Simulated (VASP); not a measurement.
All values below come from PBE GGA, VASP's PBE PAW potentials (set 64) (plane waves; VASP).

VASP input:

**KPOINTS**
```
Automatic mesh
0
Gamma
5 7 1
0 0 0
```

POSCAR:
```
AlN(110) slab
1
    4.4011424482     0.0000000000     0.0000000000
    0.0000000000     3.1120779699    -0.0000000000
   -0.0000000000    -0.0000000000    24.4086385495
Al N
6 6
Direct
  0.0000000000   0.0000000000   0.6593740000
  0.5000000000   0.5000000000   0.5956240000
  0.0000000000   0.0000000000   0.5318750000
  0.5000000000   0.5000000000   0.4681250000
  0.0000000000   0.0000000000   0.4043760000
  0.5000000000   0.5000000000   0.3406260000
  0.2500000000   0.0000000000   0.5956240000
  0.7500000000   0.5000000000   0.6593740000
  0.2500000000   0.0000000000   0.4681250000
  0.7500000000   0.5000000000   0.5318750000
  0.2500000000   0.0000000000   0.3406260000
  0.7500000000   0.5000000000   0.4043760000
```

**INCAR**
```
ALGO = Normal
DIPOL = 0.5 0.5 0.5
EDIFF = 1E-5
EDIFFG = -0.03
ENCUT = 450
GGA = PE
IBRION = 2
IDIPOL = 3
ISIF = 2
ISMEAR = 0
LASPH = .TRUE.
LCHARG = .FALSE.
LDIPOL = .TRUE.
LREAL = .FALSE.
LWAVE = .TRUE.
NELM = 100
NELMIN = 4
NSW = 50
PREC = Normal
SIGMA = 0.05
SYSTEM = AlN(110) slab
```

POTCAR, in this order: Al N (PBE.64 set). Program: vasp_std.

Question: Predict the energy per atom (σ→0).

Answer: 
```json
{
 "energy per atom (σ→0)": "-7.107 eV/atom"
}
```

OSZICAR:
```
...
  13 F= -.85284948E+02 E0= -.85284948E+02  d E =-.195363E-02
       N       E                     dE             d eps       ncg     rms          rms(c)
DAV:   1    -0.852852122358E+02   -0.25807E-03   -0.15624E-01   744   0.231E+00    0.754E-02
DAV:   2    -0.852854339409E+02   -0.22171E-03   -0.30567E-03   906   0.280E-01    0.432E-02
DAV:   3    -0.852853993116E+02    0.34629E-04   -0.10120E-04   885   0.647E-02    0.296E-02
DAV:   4    -0.852853839386E+02    0.15373E-04   -0.66696E-05   871   0.489E-02    0.116E-02
DAV:   5    -0.852853843881E+02   -0.44947E-06   -0.13493E-05   655   0.241E-02
  14 F= -.85285384E+02 E0= -.85285384E+02  d E =-.436115E-03
```

The cell is a thin slab with vacuum, built from AlN (zinc blende, a metastable form; wurtzite is the usual one): (110) face.
